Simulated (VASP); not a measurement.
All values below come from PBE GGA with D3 dispersion (zero damping), VASP's PBE PAW potentials (set 64) (plane waves; VASP 6.6.1).

VASP input:

### KPOINTS
```
Automatic mesh
0
Gamma
9 9 9
0 0 0
```

**INCAR**
```
SYSTEM  =  MgSe
PREC  =  Accurate; ENCUT  =  520; LREAL  =  .FALSE.
LASPH  =  .TRUE.
EDIFF  =  1E-7; NELM  =  100; ALGO  =  Normal
LMAXMIX  =  4
ISMEAR  =  -5
GGA  =  PE; IVDW  =  11
ISIF  =  2
LWAVE  =  .FALSE.; LCHARG  =  .TRUE.; LORBIT  =  11
NEDOS  =  601
```

**POSCAR**
```
MgSe
1
    0.0000000000     2.7279974569     2.7279974569
    2.7279974569     0.0000000000     2.7279974569
    2.7279974569     2.7279974569    -0.0000000000
Mg Se
1 1
Direct
  0.0000000000   1.0000000000   0.0000000000
  0.5000000000   0.5000000000   0.5000000000
```

POTCAR, in this order: Mg Se (PBE.64 set). Program: vasp_std.

The resulting files:

OUTCAR:
```
 ion  position               nearest neighbor table
   1  0.000  0.000  0.000-   2 2.73   2 2.73   2 2.73   2 2.73   2 2.73   2 2.73
   2  0.500  0.500  0.500-   1 2.73   1 2.73   1 2.73   1 2.73   1 2.73   1 2.73
  LATTYP: Found a face centered cubic cell.
 ALAT       =     5.4559949138
 Subroutine PRICEL returns:
 Original cell was already a primitive cell.
 Subroutine GETGRP returns: Found 48 space group operations
The static configuration has the point symmetry O_h .
The dynamic configuration has the point symmetry O_h .
 Subroutine INISYM returns: Found 48 space group operations
 Subroutine IBZKPT returns following result:
 Found     35 irreducible k-points:

 Following reciprocal coordinates:
            Coordinates               Weight
  0.000000  0.000000  0.000000      1.000000
  0.111111  0.000000  0.000000      8.000000
  0.222222  0.000000  0.000000      8.000000
  0.333333  0.000000  0.000000      8.000000
  0.444444  0.000000  0.000000      8.000000
  0.111111  0.111111  0.000000      6.000000
  0.222222  0.111111  0.000000     24.000000
  0.333333  0.111111  0.000000     24.000000
  0.444444  0.111111  0.000000     24.000000
...
```

File OSZICAR:
```
       N       E                     dE             d eps       ncg     rms          rms(c)
DAV:   1     0.229399973772E+02    0.22940E+02   -0.34899E+03   584   0.799E+02
DAV:   2    -0.676978662806E+01   -0.29710E+02   -0.29280E+02   720   0.963E+01
DAV:   3    -0.778176817247E+01   -0.10120E+01   -0.10120E+01   664   0.248E+01
DAV:   4    -0.778551499849E+01   -0.37468E-02   -0.37468E-02   888   0.177E+00
DAV:   5    -0.778552130615E+01   -0.63077E-05   -0.63077E-05   632   0.481E-02    0.298E+00
DAV:   6    -0.752826320119E+01    0.25726E+00   -0.53991E-01   600   0.346E+00    0.190E+00
DAV:   7    -0.748546805252E+01    0.42795E-01   -0.22982E-01   704   0.241E+00    0.942E-01
DAV:   8    -0.748507108048E+01    0.39697E-03   -0.90419E-03   632   0.700E-01    0.207E-01
DAV:   9    -0.748503900684E+01    0.32074E-04   -0.12071E-04   752   0.851E-02    0.122E-01
DAV:  10    -0.748505928272E+01   -0.20276E-04   -0.15576E-04   712   0.708E-02    0.279E-02
DAV:  11    -0.748505388917E+01    0.53936E-05   -0.22611E-05   672   0.236E-02    0.103E-02
DAV:  12    -0.748505398601E+01   -0.96847E-07   -0.21838E-06   744   0.866E-03    0.196E-03
DAV:  13    -0.748505393381E+01    0.52202E-07   -0.22359E-08   456   0.125E-03
   1 F= -.80501557E+01 E0= -.80501557E+01  d E =0.000000E+00
```

OUTCAR:
```
------------------------ aborting loop because EDIFF is reached ----------------------------------------
 Edisp (eV)   -0.56510
  FORCE on cell =-STRESS in cart. coord.  units (eV):
  Direction    XX          YY          ZZ          XY          YZ          ZX
  --------------------------------------------------------------------------------------
  Total       0.00584     0.00584     0.00584    -0.00000     0.00000    -0.00000
  in kB       0.23039     0.23039     0.23039    -0.00000     0.00000    -0.00000
  external pressure =        0.23 kB  Pullay stress =        0.00 kB
  volume of cell :       40.60
      direct lattice vectors                 reciprocal lattice vectors
     0.000000000  2.727997457  2.727997457    -0.183284628  0.183284628  0.183284628
     2.727997457  0.000000000  2.727997457     0.183284628 -0.183284628  0.183284628
     2.727997457  2.727997457  0.000000000     0.183284628  0.183284628 -0.183284628
 POSITION                                       TOTAL-FORCE (eV/Angst)
 -----------------------------------------------------------------------------------
      0.00000      0.00000      0.00000        -0.000000      0.000000     -0.000000
      2.72800      2.72800      2.72800         0.000000     -0.000000      0.000000
 -----------------------------------------------------------------------------------
    total drift:                               -0.000000     -0.000000      0.000000
  FREE ENERGIE OF THE ION-ELECTRON SYSTEM (eV)
  ---------------------------------------------------
  free  energy   TOTEN  =        -8.0501556904 eV

  energy  without entropy=       -8.0501556904  energy(sigma->0) =       -8.05015569

 total charge

# of ion       s       p       d       tot
------------------------------------------
    1        0.142   0.121   0.034   0.297
    2        1.434   2.505   0.012   3.951
--------------------------------------------------
tot          1.576   2.626   0.046   4.248
```
(Selected blocks of OUTCAR.)

The compound is MgSe in the rock salt structure. It was relaxed first.
